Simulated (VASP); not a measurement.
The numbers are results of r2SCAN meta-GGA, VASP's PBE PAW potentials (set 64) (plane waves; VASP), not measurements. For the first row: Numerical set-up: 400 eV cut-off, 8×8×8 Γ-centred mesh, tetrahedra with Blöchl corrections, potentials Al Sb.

```json
[
 {"system": "AlSb (zinc blende)", "energy (eV/atom)": "-16.4728"},
 {"system": "Al (fcc)", "energy (eV/atom)": "-6.7382"},
 {"system": "Sb (a7)", "energy (eV/atom)": "-25.6976"}
]
```

The references are the elements' solids at the same level; no temperature or zero-point terms are added.  Spin-orbit coupling is left out.

Q: What is the formation energy per atom of AlSb?

A: The references average (1×(-6.7382) + 1×(-25.6976))/2 = -16.2179 eV, so the formation energy is -16.4728 − (-16.2179) = -0.255 eV/atom.
